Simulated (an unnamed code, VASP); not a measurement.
# Cross-check of Te2Pd between VASP and the unnamed code

Aim: how closely do two programs agree when they are given the same cell, functional and k mesh? The cell is taken from a series of runs on this material, whose earlier steps may have relaxed, scaled, displaced or heated it; both programs get it as it stands.

Method: plane waves, with VASP 6.6.1 beside it; LDA, in the unnamed code.

## (1) The starting structure

The cell holds 3 atoms: 1 Pd and 2 Te. Cell: a = 3.788 Å, b = 3.760 Å, c = 31.000 Å, α = 90.0°, β = 90.0°, γ = 120.2°. Vacuum lies along c.

Structure file:

```
Pd Te
1.0
     3.78788    0.00000    0.00000
    -1.89394    3.24792    0.00000
     0.00000    0.00000   31.00000
Pd Te
1 2
Direct
  0.33213 0.66426 0.32258
  0.66727 0.33454 0.37224
  0.66727 0.33454 0.27292
```

## (2) VASP: zone-centre phonons, LDA

Second derivatives magnify differences that forces hide, and they need a tight electronic threshold.

Lines of VASP's logs that name or quote its potential files are left out.

Input file INCAR:

```
SYSTEM = Te2Pd
PREC = Accurate
ENCUT = 500
EDIFF = 1E-08
NELM = 120
ISMEAR = 1
SIGMA = 0.2
LREAL = .FALSE.
ALGO = Normal
GGA = PW92
NBANDS = 17
LASPH = .TRUE.
LORBIT = 11
LWAVE = .FALSE.
LCHARG = .FALSE.
ISIF = 2
IBRION = 8
GGA_COMPAT = .FALSE.
NELMDL = -8
KPAR = 2
```

Input file POSCAR:

```
Te2Pd
1.0
    3.7878830282      0.0000000000      0.0000000000
   -1.8939415141      3.2479236921      0.0000000000
    0.0000000000      0.0000000000     31.0000000000
Pd Te
1 2
Direct
    0.3321278044      0.6642556087      0.3225806452
    0.6672694312      0.3345388623      0.3722397483
    0.6672694312      0.3345388623      0.2729215422
```

Input file KPOINTS:

```
Automatic mesh
0
Gamma
15 15 1
0 0 0
```

PAW data sets: Pd and Te (LDA family, release 64).

Command:

```console
mpirun -np 2 vasp_std
```

Numbers of over 12 decimals in the logs are rounded to 6 here.

The log of the run:

```text
[banner, memory and clock lines left out]
running    2 mpi-ranks, on    1 nodes
 distrk:  each k-point on    1 cores,    2 groups
 distr:  one band on    1 cores,    1 groups

 POSCAR found type information on POSCAR PdTe
 POSCAR found :  2 types and       3 ions
|                                                                             |
|               ----> ADVICE to this user running VASP <----                  |
|                                                                             |
|     You enforced a specific xc type in the INCAR file but a different       |
|     [... a line on the potential file left out ...]
|     I HOPE YOU KNOW WHAT YOU ARE DOING!                                     |
|                                                                             |

 LDA part: xc-table for (Slater(with rela. corr.)+PW92), standard interpolation
 POSCAR, INCAR and KPOINTS ok, starting setup
 FFT: planning ... GRIDC
 FFT: planning ... GRID_SOFT
 FFT: planning ... GRID
 WAVECAR not read
 entering main loop
       N       E                     dE             d eps       ncg     rms          rms(c)
DAV:   1     0.159650283375E+03    0.15965E+03   -0.64290E+03  2176   0.861E+02
DAV:   2     0.626889259443E+00   -0.15902E+03   -0.15056E+03  3279   0.158E+02
DAV:   3    -0.141658190360E+02   -0.14793E+02   -0.14642E+02  2652   0.591E+01
DAV:   4    -0.145012064786E+02   -0.33539E+00   -0.33472E+00  3452   0.101E+01
DAV:   5    -0.145053141375E+02   -0.41077E-02   -0.41075E-02  3406   0.106E+00
DAV:   6    -0.145053944265E+02   -0.80289E-04   -0.80289E-04  3493   0.102E-01
DAV:   7    -0.145053967936E+02   -0.23670E-05   -0.23670E-05  3484   0.164E-02
DAV:   8    -0.145053968753E+02   -0.81715E-07   -0.81263E-07  3533   0.220E-03    0.127E+01
DAV:   9    -0.142956719163E+02    0.20972E+00   -0.66812E-01  2613   0.781E+00    0.728E+00
DAV:  10    -0.143341670421E+02   -0.38495E-01   -0.99690E-01  2676   0.101E+01    0.260E+00
DAV:  11    -0.142018158988E+02    0.13235E+00   -0.54783E-01  2475   0.761E+00    0.437E-01
DAV:  12    -0.142035696321E+02   -0.17537E-02   -0.31511E-02  2861   0.105E+00    0.398E-01
DAV:  13    -0.142027423545E+02    0.82728E-03   -0.30007E-03  2787   0.538E-01    0.109E-01
DAV:  14    -0.142028963127E+02   -0.15396E-03   -0.23204E-04  2562   0.969E-02    0.825E-02
[...]
DAV:  25    -0.142035678566E+02   -0.70808E-06   -0.27974E-08  2319   0.128E-03    0.338E-04
DAV:  26    -0.142035682326E+02   -0.37601E-06   -0.66447E-09  2181   0.360E-04    0.709E-04
DAV:  27    -0.142035684389E+02   -0.20630E-06   -0.23106E-09  2227   0.372E-04    0.104E-04
DAV:  28    -0.142035685138E+02   -0.74909E-07   -0.26898E-10  2250   0.163E-04    0.197E-04
DAV:  29    -0.142035685720E+02   -0.58162E-07    0.50193E-11  2191   0.106E-04    0.652E-05
DAV:  30    -0.142035686252E+02   -0.53273E-07    0.31417E-10  2051   0.611E-05    0.560E-05
DAV:  31    -0.142035686437E+02   -0.18498E-07    0.37361E-10  1768   0.102E-04    0.215E-05
DAV:  32    -0.142035686479E+02   -0.41155E-08    0.52341E-10  2068   0.198E-05
   1 F= -.14203569E+02 E0= -.14200870E+02  d E =-.809585E-02
 Linear response reoptimize wavefunctions to high precision
DAV:   1    -0.142035686489E+02   -0.10393E-08    0.54213E-10  2034   0.741E-06
DAV:   2    -0.142035686489E+02    0.15461E-10    0.54567E-10  2017   0.334E-06
 Linear response DOF=           6
 Linear response progress:
  Degree of freedom:   1/  6
       N       E                     dE             d eps       ncg     rms          rms(c)
RMM:   1    -0.261079504440E+00   -0.26108E+00   -0.28177E-01  6792   0.341E+00
RMM:   2    -0.256836044213E+00    0.42435E-02   -0.65970E-03  5845   0.499E-01    0.152E-01
RMM:   3    -0.257070517248E+00   -0.23447E-03   -0.18198E-04  5856   0.939E-02    0.916E-02
RMM:   4    -0.257655664386E+00   -0.58515E-03   -0.30264E-04  6136   0.994E-02    0.168E-02
RMM:   5    -0.257589261690E+00    0.66403E-04   -0.78835E-06  6162   0.202E-02    0.983E-03
RMM:   6    -0.257539770866E+00    0.49491E-04   -0.52774E-06  6362   0.129E-02    0.165E-03
RMM:   7    -0.257544474052E+00   -0.47032E-05   -0.49758E-07  6523   0.481E-03    0.120E-03
RMM:   8    -0.257538553298E+00    0.59208E-05    0.49275E-07  6674   0.115E-03    0.546E-04
RMM:   9    -0.257534308736E+00    0.42446E-05    0.29262E-07  6690   0.659E-04    0.945E-05
RMM:  10    -0.257534781649E+00   -0.47291E-06    0.12036E-07  6960   0.184E-04    0.587E-05
RMM:  11    -0.257534778620E+00    0.30293E-08    0.62070E-08  6756   0.628E-05    0.173E-05
 first order change of Fermi-energy   0.11548E-03
 force on displaced ion       1 direction 1 :  -6.827  -0.010   0.000
 Linear response progress:
  Degree of freedom:   2/  6
       N       E                     dE             d eps       ncg     rms          rms(c)
RMM:   1    -0.260613587731E+00   -0.26061E+00   -0.27861E-01  3890   0.340E+00
RMM:   2    -0.256823281263E+00    0.37903E-02   -0.64229E-03  3311   0.493E-01    0.152E-01
RMM:   3    -0.257052339294E+00   -0.22906E-03   -0.18252E-04  3335   0.946E-02    0.917E-02
RMM:   4    -0.257633233075E+00   -0.58089E-03   -0.30156E-04  3533   0.101E-01    0.172E-02
RMM:   5    -0.257570806196E+00    0.62427E-04   -0.99196E-06  3622   0.213E-02    0.102E-02
RMM:   6    -0.257528701472E+00    0.42105E-04   -0.55681E-06  3643   0.147E-02    0.527E-03
[...]
RMM:  10    -0.257514133398E+00    0.32130E-06   -0.34440E-10  3868   0.231E-04    0.640E-05
RMM:  11    -0.257514120639E+00    0.12759E-07    0.13162E-08  3839   0.782E-05    0.170E-05
RMM:  12    -0.257514127518E+00   -0.68789E-08    0.68208E-09  3938   0.240E-05    0.143E-05
 first order change of Fermi-energy   0.94178E-02
 force on displaced ion       1 direction 2 :   0.000  -6.819   0.000
 Linear response progress:
  Degree of freedom:   3/  6
       N       E                     dE             d eps       ncg     rms          rms(c)
RMM:   1    -0.282636896568E+00   -0.28264E+00   -0.27058E-01  4045   0.336E+00
RMM:   2    -0.277624947157E+00    0.50119E-02   -0.65733E-03  3312   0.525E-01    0.172E-01
RMM:   3    -0.277821293789E+00   -0.19635E-03   -0.18336E-04  3366   0.989E-02    0.995E-02
RMM:   4    -0.278269189550E+00   -0.44790E-03   -0.11018E-04  3578   0.607E-02    0.162E-02
RMM:   5    -0.278302871287E+00   -0.33682E-04   -0.12501E-05  3848   0.162E-02    0.721E-03
RMM:   6    -0.278289643543E+00    0.13228E-04   -0.23387E-06  3739   0.698E-03    0.467E-03
RMM:   7    -0.278264567351E+00    0.25076E-04   -0.16653E-06  3815   0.695E-03    0.153E-03
RMM:   8    -0.278272983809E+00   -0.84165E-05   -0.31007E-07  3774   0.333E-03    0.771E-04
RMM:   9    -0.278270765357E+00    0.22185E-05   -0.11181E-08  3893   0.870E-04    0.364E-04
RMM:  10    -0.278268945260E+00    0.18201E-05   -0.58848E-10  3839   0.523E-04    0.943E-05
RMM:  11    -0.278269420987E+00   -0.47573E-06    0.11947E-07  3793   0.157E-04    0.353E-05
RMM:  12    -0.278269531906E+00   -0.11092E-06    0.77839E-08  3976   0.594E-05    0.195E-05
RMM:  13    -0.278269549577E+00   -0.17671E-07   -0.17737E-08  3965   0.367E-05    0.915E-06
RMM:  14    -0.278269535732E+00    0.13845E-07   -0.28316E-08  4046   0.353E-05    0.829E-06
RMM:  15    -0.278269534040E+00    0.16922E-08   -0.25372E-08  4076   0.328E-05    0.425E-06
 first order change of Fermi-energy   0.44956E-03
 force on displaced ion       1 direction 3 :  -0.000   0.002  -6.789
 Linear response progress:
  Degree of freedom:   4/  6
       N       E                     dE             d eps       ncg     rms          rms(c)
RMM:   1    -0.413315954155E-01   -0.41332E-01    0.24878E-02  9393   0.105E+00
RMM:   2    -0.406463146562E-01    0.68528E-03   -0.16652E-03  6186   0.230E-01    0.700E-02
RMM:   3    -0.405650900374E-01    0.81225E-04   -0.98686E-05  6191   0.574E-02    0.420E-02
RMM:   4    -0.404904991610E-01    0.74591E-04   -0.18744E-05  6645   0.212E-02    0.163E-02
RMM:   5    -0.404599584148E-01    0.30541E-04   -0.28201E-06  6778   0.735E-03    0.368E-03
RMM:   6    -0.404582246561E-01    0.17338E-05   -0.79515E-08  6897   0.308E-03    0.160E-03
RMM:   7    -0.404577320887E-01    0.49257E-06    0.19621E-07  6913   0.864E-04    0.956E-04
RMM:   8    -0.404574652407E-01    0.26685E-06    0.67710E-08  6981   0.254E-04    0.607E-04
RMM:   9    -0.404571481795E-01    0.31706E-06    0.84995E-08  6860   0.284E-04    0.686E-05
RMM:  10    -0.404570923904E-01    0.55789E-07    0.85053E-08  7038   0.771E-05    0.274E-05
RMM:  11    -0.404570860391E-01    0.63513E-08   -0.62651E-09  6962   0.333E-05    0.164E-05
 first order change of Fermi-energy  -0.21646E-03
 force on displaced ion       2 direction 1 :  -3.956  -0.002   0.002
 Linear response progress:
  Degree of freedom:   5/  6
       N       E                     dE             d eps       ncg     rms          rms(c)
RMM:   1    -0.411549322387E-01   -0.41155E-01    0.23397E-02  5298   0.105E+00
RMM:   2    -0.404174158987E-01    0.73752E-03   -0.16257E-03  3507   0.229E-01    0.692E-02
RMM:   3    -0.403371331512E-01    0.80283E-04   -0.91968E-05  3492   0.573E-02    0.413E-02
RMM:   4    -0.402617177719E-01    0.75415E-04   -0.14245E-05  3744   0.211E-02    0.164E-02
RMM:   5    -0.402305269114E-01    0.31191E-04   -0.27053E-06  3840   0.898E-03    0.454E-03
RMM:   6    -0.402287702065E-01    0.17567E-05   -0.10068E-06  3868   0.543E-03    0.271E-03
RMM:   7    -0.402278339539E-01    0.93625E-06   -0.56696E-08  3887   0.196E-03    0.947E-04
RMM:   8    -0.402274205781E-01    0.41338E-06    0.36543E-09  3952   0.449E-04    0.403E-04
RMM:   9    -0.402272039797E-01    0.21660E-06   -0.21884E-08  3907   0.315E-04    0.137E-04
RMM:  10    -0.402271442243E-01    0.59755E-07   -0.20619E-08  3913   0.154E-04    0.457E-05
RMM:  11    -0.402271116623E-01    0.32562E-07   -0.11998E-08  3931   0.373E-05    0.155E-05
RMM:  12    -0.402271079719E-01    0.36904E-08   -0.12190E-10  3915   0.338E-05    0.731E-06
 first order change of Fermi-energy  -0.55367E-02
 force on displaced ion       2 direction 2 :   0.000  -3.937  -0.047
 Linear response progress:
  Degree of freedom:   6/  6
       N       E                     dE             d eps       ncg     rms          rms(c)
RMM:   1    -0.798682626181E-01   -0.79868E-01    0.36009E-02  5035   0.104E+00
RMM:   2    -0.793460461241E-01    0.52222E-03   -0.16889E-03  3601   0.238E-01    0.185E-01
RMM:   3    -0.792379887565E-01    0.10806E-03   -0.17174E-04  3812   0.770E-02    0.117E-01
RMM:   4    -0.792364744264E-01    0.15143E-05   -0.22429E-04  3928   0.737E-02    0.581E-02
RMM:   5    -0.791489044844E-01    0.87570E-04   -0.95478E-05  3812   0.505E-02    0.139E-02
RMM:   6    -0.791469044752E-01    0.20000E-05   -0.36560E-06  3814   0.116E-02    0.868E-03
RMM:   7    -0.791438456343E-01    0.30588E-05   -0.12092E-06  3860   0.536E-03    0.177E-03
RMM:   8    -0.791440923645E-01   -0.24673E-06   -0.13025E-07  3896   0.267E-03    0.916E-04
RMM:   9    -0.791446313459E-01   -0.53898E-06   -0.24582E-10  3917   0.772E-04    0.602E-04
RMM:  10    -0.791451167270E-01   -0.48538E-06    0.19555E-08  3870   0.391E-04    0.242E-04
RMM:  11    -0.791455624322E-01   -0.44571E-06   -0.63031E-09  3904   0.257E-04    0.170E-04
RMM:  12    -0.791463987614E-01   -0.83633E-06    0.31808E-08  3944   0.195E-04    0.110E-04
RMM:  13    -0.791465604583E-01   -0.16170E-06   -0.14310E-07  4049   0.787E-05    0.521E-05
RMM:  14    -0.791471658858E-01   -0.60543E-06   -0.43998E-09  4023   0.130E-04    0.383E-05
RMM:  15    -0.791472543525E-01   -0.88467E-07   -0.15326E-07  4133   0.528E-05    0.140E-05
RMM:  16    -0.791472767238E-01   -0.22371E-07   -0.95718E-09  4166   0.393E-05    0.177E-05
RMM:  17    -0.791472739419E-01    0.27819E-08   -0.15681E-08  4040   0.224E-05    0.546E-06
 first order change of Fermi-energy  -0.11625E+01
 force on displaced ion       2 direction 3 :  -0.000  -0.058  -6.961
 Linear response finished
```

Hardware: 2 MPI ranks of AMD EPYC 7R43 (Zen 3), shared host.

Parts of OUTCAR (step 2):

```text
ion  position               nearest neighbor table
   1  0.332  0.664  0.323-   3 2.67   3 2.67   2 2.67   2 2.67   3 2.67   2 2.67
   2  0.667  0.335  0.372-   1 2.67   1 2.67   1 2.67   3 3.08
   3  0.667  0.335  0.273-   1 2.67   1 2.67   1 2.67   2 3.08

  LATTYP: Found a base centered orthorhombic cell.
 ALAT       =     3.7878830282
 B/A-ratio  =     1.7149017897
 C/A-ratio  =     8.1839908385

 Subroutine GETGRP returns: Found  4 space group operations
 (whereof  2 operations were pure point group operations)

The static configuration has the point symmetry C_1h.
 The point group associated with its full space group is C_2v.

 Found     64 irreducible k-points:

   k-points           NKPTS =     64   k-points in BZ     NKDIM =     64   number of bands    NBANDS=     17

   dimension x,y,z NGX =    28 NGY =   28 NGZ =  240
   dimension x,y,z NGXF=    56 NGYF=   56 NGZF=  480

   ENCUT  =  500.0 eV  36.75 Ry    6.06 a.u.   6.91  6.85 56.52*2*pi/ulx,y,z

   NELECT =      22.0000    total number of electrons

 k-points in reciprocal lattice and weights: Automatic mesh
   0.00000000  0.00000000  0.00000000       0.004
   0.06666667  0.00000000  0.00000000       0.018
   0.13333333  0.00000000  0.00000000       0.018
   0.20000000  0.00000000  0.00000000       0.018
   0.26666667  0.00000000  0.00000000       0.018
   0.33333333  0.00000000  0.00000000       0.018
   0.40000000  0.00000000  0.00000000       0.018
   0.46666667 -0.00000000  0.00000000       0.018
   0.00000000  0.06666667  0.00000000       0.009
[...]
0.00000000  0.46666667  0.00000000       0.009
   0.06666667  0.46666667  0.00000000       0.009

 average (electrostatic) potential at core
       1 -83.5934       2 -97.9183       3 -97.9183

  Total       -0.1739656      0.0163458      0.0775478      0.0000000      0.0000000      0.0000000
  in kB       -0.7308192      0.0686678      0.3257737      0.0000000      0.0000000      0.0000000
  external PRESSURE =      -0.1121259 kB  Pullay stress =       0.0000000 kB

  energy-cutoff  :      500.00
  volume of cell :      381.39
      direct lattice vectors                 reciprocal lattice vectors
     3.787883028  0.000000000  0.000000000     0.263999704  0.153944503  0.000000000
    -1.893941514  3.247923692  0.000000000     0.000000000  0.307889007  0.000000000
     0.000000000  0.000000000 31.000000000     0.000000000  0.000000000  0.032258065

 POSITION                                       TOTAL-FORCE (eV/Angst)
 -----------------------------------------------------------------------------------
      0.00000      2.15745     10.00000         0.000000     -0.000550      0.000000
      1.89394      1.08656     11.53943         0.000000      0.000275      0.027610
      1.89394      1.08656      8.46057         0.000000      0.000275     -0.027610
 -----------------------------------------------------------------------------------
    total drift:                               -0.000000      0.000406      0.000023

 Eigenvectors and eigenvalues of the dynamical matrix
 ----------------------------------------------------

   1 f  =    4.721443 THz    29.665702 2PiTHz  157.490390 cm-1    19.526311 meV
             X         Y         Z           dx          dy          dz
      0.000000  2.157452 10.000000    -0.000000    0.820168   -0.000000
      1.893942  1.086557 11.539432     0.000000   -0.374425   -0.153193
      1.893942  1.086557  8.460568     0.000000   -0.374425    0.153193

   2 f  =    4.714348 THz    29.621121 2PiTHz  157.253714 cm-1    19.496967 meV
             X         Y         Z           dx          dy          dz
      0.000000  2.157452 10.000000     0.839903    0.000000    0.000000
      1.893942  1.086557 11.539432    -0.383773   -0.000000   -0.000000
      1.893942  1.086557  8.460568    -0.383773   -0.000000   -0.000000

   3 f  =    4.698562 THz    29.521933 2PiTHz  156.727142 cm-1    19.431680 meV
             X         Y         Z           dx          dy          dz
      0.000000  2.157452 10.000000     0.000000   -0.000000   -0.840382
      1.893942  1.086557 11.539432    -0.000000   -0.004566    0.383221
      1.893942  1.086557  8.460568    -0.000000    0.004566    0.383221

   4 f  =    4.480722 THz    28.153206 2PiTHz  149.460795 cm-1    18.530769 meV
             X         Y         Z           dx          dy          dz
      0.000000  2.157452 10.000000     0.000000    0.181902    0.000000
      1.893942  1.086557 11.539432    -0.000000   -0.083209    0.690313
      1.893942  1.086557  8.460568    -0.000000   -0.083209   -0.690313

   5 f  =    2.933655 THz    18.432700 2PiTHz   97.856210 cm-1    12.132618 meV
             X         Y         Z           dx          dy          dz
      0.000000  2.157452 10.000000    -0.000000    0.000000    0.000000
      1.893942  1.086557 11.539432     0.707107   -0.000000   -0.000000
      1.893942  1.086557  8.460568    -0.707107    0.000000   -0.000000

   6 f  =    2.924750 THz    18.376749 2PiTHz   97.559172 cm-1    12.095790 meV
             X         Y         Z           dx          dy          dz
      0.000000  2.157452 10.000000     0.000000   -0.000000   -0.005498
      1.893942  1.086557 11.539432     0.000000    0.707092    0.002397
      1.893942  1.086557  8.460568    -0.000000   -0.707092    0.002397

   7 f/i=    0.000914 THz     0.005741 2PiTHz    0.030478 cm-1     0.003779 meV
             X         Y         Z           dx          dy          dz
      0.000000  2.157452 10.000000    -0.000000    0.542435   -0.000000
      1.893942  1.086557 11.539432    -0.000000    0.594039    0.000137
      1.893942  1.086557  8.460568    -0.000000    0.594039   -0.000137

   8 f/i=    0.001430 THz     0.008987 2PiTHz    0.047709 cm-1     0.005915 meV
             X         Y         Z           dx          dy          dz
      0.000000  2.157452 10.000000     0.542737    0.000000    0.000000
      1.893942  1.086557 11.539432     0.593901    0.000000    0.000000
      1.893942  1.086557  8.460568     0.593901    0.000000    0.000000

   9 f/i=    0.002903 THz     0.018242 2PiTHz    0.096844 cm-1     0.012007 meV
             X         Y         Z           dx          dy          dz
      0.000000  2.157452 10.000000     0.000000   -0.000000   -0.541967
      1.893942  1.086557 11.539432     0.000000   -0.000093   -0.594252
      1.893942  1.086557  8.460568     0.000000    0.000093   -0.594252

 ELASTIC MODULI CONTR FROM IONIC RELAXATION (kBar)
 Direction    XX          YY          ZZ          XY          YZ          ZX
 --------------------------------------------------------------------------------
 XX        -166.1742    -80.1110   -161.5467     -0.0000     -0.0000     -0.0000
 YY         -80.1110   -144.6564   -152.1625      0.0000      0.0000      0.0000
 ZZ        -161.5467   -152.1625   -209.0859      0.0000      0.0000     -0.0000
 XY          -0.0000      0.0000      0.0000    -39.5960     -0.0000     -0.0000
 YZ          -0.0000      0.0000     -0.0000     -0.0000    -86.0873     -0.0000
 ZX          -0.0000      0.0000     -0.0000     -0.0000     -0.0000    -75.8192
 --------------------------------------------------------------------------------
```

(Part 1 of 2 ends here.)

[Lines on the potential files, build, host, timing and source positions are cut from VASP's logs without a mark.]

[Logs are printed without paths, hosts, clocks, repeated set-up lines and the standing remarks that a program may print on its own settings, such as how far it seeks lower states.]

[Hosts, paths, dates, database ids (printed as entryN), source tags and the programs' standing remarks are cut or masked in the printed files.]

[VASP runs that did not converge can be left out without a line of their own.]
